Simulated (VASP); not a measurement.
# Lu3Cd (Pm-3m) in VASP: notebook, part 2 of 3

VASP 6.6.1. Earlier steps stand in the parts before.

## Step 5: Single point, LDA

This run uses another cell than the first one, of 24.06 Å³/atom, 1.010 times its volume.

INCAR

```
PREC     = Accurate       # precision mode
ENCUT    = 520            # plane-wave cutoff, eV
EDIFF    = 1E-6           # SCF threshold, eV
ISMEAR   = -1             # smearing method
SIGMA    = 0.1            # smearing width, eV
LREAL    = F              # projectors in reciprocal space
LASPH    = T              # aspherical terms in the spheres
NELM     = 100            # most SCF steps
ALGO     = Normal         # electronic algorithm
ISIF     = 2              # what is computed and relaxed
LWAVE    = F              # write WAVECAR
LCHARG   = F              # write CHGCAR
GGA      = CA             # functional
NBANDS   = 52             # bands
```

KPOINTS

```
regular mesh
0
Gamma
  6 6 6
```

POSCAR

```
Lu3Cd
1.0
    4.5829197541      0.0000000000      0.0000000000
    0.0000000000      4.5829197541      0.0000000000
    0.0000000000      0.0000000000      4.5829197541
Cd Lu
1 3
Direct
    0.0000000000      0.0000000000      0.0000000000
    0.0000000000      0.5000000000      0.5000000000
    0.5000000000      0.0000000000      0.5000000000
    0.5000000000      0.5000000000      0.0000000000
```

Potentials or basis: VASP PAW PBE potentials, release 64 (Cd, Lu).

Started as:

```sh
cat potpaw_PBE.64/Cd/POTCAR potpaw_PBE.64/Lu/POTCAR > POTCAR
mpirun -np 1 vasp_std > vasp.out
```

OUTCAR:

```text
PREC = Accurate
   ENCUT = 520
   EDIFF = 1E-6
   ISMEAR = -1
   LREAL = F
   LASPH = T
   NELM = 100
   ISIF = 2
   GGA = CA

 ion  position               nearest neighbor table
   1  0.000  0.000  0.000-   2 3.24   3 3.24   4 3.24   2 3.24   3 3.24   2 3.24   4 3.24   2 3.24
                             3 3.24   4 3.24   3 3.24   4 3.24
   2  0.000  0.500  0.500-   1 3.24   3 3.24   4 3.24   1 3.24   4 3.24   1 3.24   3 3.24   1 3.24
                             3 3.24   4 3.24   4 3.24   3 3.24
   3  0.500  0.000  0.500-   1 3.24   2 3.24   4 3.24   1 3.24   4 3.24   2 3.24   4 3.24   4 3.24
                             1 3.24   2 3.24   1 3.24   2 3.24
   4  0.500  0.500  0.000-   1 3.24   2 3.24   3 3.24   2 3.24   3 3.24   1 3.24   3 3.24   3 3.24
                             1 3.24   2 3.24   2 3.24   1 3.24

  LATTYP: Found a simple cubic cell.
 ALAT       =     4.5829197541

  Lattice vectors:

 A1 = (   4.5829197541,   0.0000000000,   0.0000000000)
 A2 = (   0.0000000000,   4.5829197541,   0.0000000000)
 A3 = (   0.0000000000,   0.0000000000,   4.5829197541)

Analysis of symmetry for initial positions (statically):
=====================================================================
 Subroutine PRICEL returns:
 Original cell was already a primitive cell.

 Routine SETGRP: Setting up the symmetry group for a
 simple cubic supercell.

 Subroutine GETGRP returns: Found 48 space group operations
 (whereof 48 operations were pure point group operations)
 out of a pool of 48 trial point group operations.

The static configuration has the point symmetry O_h .

Analysis of symmetry for dynamics (positions and initial velocities):
=====================================================================
 Subroutine PRICEL returns:
 Original cell was already a primitive cell.

 Routine SETGRP: Setting up the symmetry group for a
 simple cubic supercell.

 Subroutine GETGRP returns: Found 48 space group operations
 (whereof 48 operations were pure point group operations)
[... 120 lines left out ...]
     AMIX     =   0.40;   BMIX     =  1.00
     AMIX_MAG =   1.60;   BMIX_MAG =  1.00
  volume/ion in A,a.u.               =      24.06       162.39
  Fermi-wavevector in a.u.,A,eV,Ry     =   1.582847  2.991148 34.088109  2.505405
  Thomas-Fermi vector in A             =   2.682708
   LORBIT       =      0    0 simple, 1 ext, 2 COOP (PROOUT), +10 PAW based schemes
   GGA     = CA    functional components
   LHFCALC =     F    Hartree Fock is set to
   AEXX    =    0.0000 exact exchange contribution
   IVDW    =     0    specifies the selected vdW correction
   LEPSILON=     F    determine dielectric tensor
   LRPA    =     F    only Hartree local field effects (RPA)
 non-spin polarized calculation
  energy-cutoff  :      520.00
  volume of cell :       96.26
 maximum number of plane-waves:      2624
 NGX is ok and might be reduce to    36
   NGX = 17   NGY = 17   NGZ = 17

 number of electron      87.0000016 magnetization

 Free energy of the ion-electron system (eV)
  ---------------------------------------------------
  ext. energy  EPLUGINS =         0.00000000
  ---------------------------------------------------
  free energy    TOTEN  =       -17.62006114 eV

  energy without entropy =      -17.45864087  energy(sigma->0) =      -17.53935101

 E-fermi :   2.5177     XC(G=0): -11.6962

 val. band max:        2.4883213676   @ k =   0.3333   0.3333   0.1667
 cond. band min:       2.5390000659   @ k =   0.5000   0.5000   0.3333
 fundamental gap:      0.0506786983
 Fermi energy:         2.5176662703

 k-point     1 :       0.0000    0.0000    0.0000
  band No.  band energies     occupation
      1     -53.3282      2.00000
      2     -53.2558      2.00000
      3     -53.2558      2.00000
      4     -24.5024      2.00000
      5     -24.5024      2.00000
      6     -24.5024      2.00000
[... 1089 lines left out ...]
     51       6.0209      0.00000
     52       6.0209      0.00000

------------------------ aborting loop because EDIFF is reached ----------------------------------------

  FORCE on cell =-STRESS in cart. coord.  units (eV):
  Direction    XX          YY          ZZ          XY          YZ          ZX
  --------------------------------------------------------------------------------------
  -------------------------------------------------------------------------------------
  Total       -0.1662497     -0.1662497     -0.1662497      0.0000000      0.0000000      0.0000000
  in kB       -2.7672263     -2.7672263     -2.7672263      0.0000000      0.0000000      0.0000000
  external PRESSURE =      -2.7672263 kB  Pullay stress =       0.0000000 kB

 VOLUME and BASIS-vectors are now :
 -----------------------------------------------------------------------------
  energy-cutoff  :      520.00
  volume of cell :       96.26
      direct lattice vectors                 reciprocal lattice vectors
     4.582919754  0.000000000  0.000000000     0.218201508  0.000000000  0.000000000
     0.000000000  4.582919754  0.000000000     0.000000000  0.218201508  0.000000000
     0.000000000  0.000000000  4.582919754     0.000000000  0.000000000  0.218201508

 POSITION                                       TOTAL-FORCE (eV/Angst)
 -----------------------------------------------------------------------------------
      0.00000      0.00000      0.00000         0.000000      0.000000      0.000000
      0.00000      2.29146      2.29146         0.000000      0.000000      0.000000
      2.29146      0.00000      2.29146         0.000000      0.000000      0.000000
      2.29146      2.29146      0.00000         0.000000      0.000000      0.000000
 -----------------------------------------------------------------------------------
    total drift:                                0.000000      0.000000      0.000000

  FREE ENERGIE OF THE ION-ELECTRON SYSTEM (eV)
  ---------------------------------------------------
  free  energy   TOTEN  =       -17.6200611410 eV

  energy  without entropy=      -17.4586408717  energy(sigma->0) =      -17.53935101
```

stdout:

```text
POSCAR found type information on POSCAR CdLu
 POSCAR found :  2 types and       4 ions
 scaLAPACK will be used
 -----------------------------------------------------------------------------
|                                                                             |
|                                                                             |
|     You enforced a specific xc type in the INCAR file but a different       |
|     I HOPE YOU KNOW WHAT YOU ARE DOING!                                     |
|                                                                             |
 -----------------------------------------------------------------------------

 LDA part: xc-table for (Slater(with rela. corr.)+CA(PZ))
 , standard interpolation
 POSCAR, INCAR and KPOINTS ok, starting setup
 FFT: planning ... GRIDC
 FFT: planning ... GRID_SOFT
 FFT: planning ... GRID
 WAVECAR not read
 entering main loop
```

Wall time 2.5 min (1 thread of Oxide Virtual Turin-like, shared host); peak memory 0.2 GiB.

What came out:

| Item | Value |
| --- | --- |
| Free energy | -17.6201 eV |
| Pressure | -0.3 GPa |

Caveat: the PAW data sets were made with another functional, which shifts forces and pressure a little; spin-orbit coupling is left out, which moves the levels of the heavy elements.

(Part 2 of 3 ends here.)
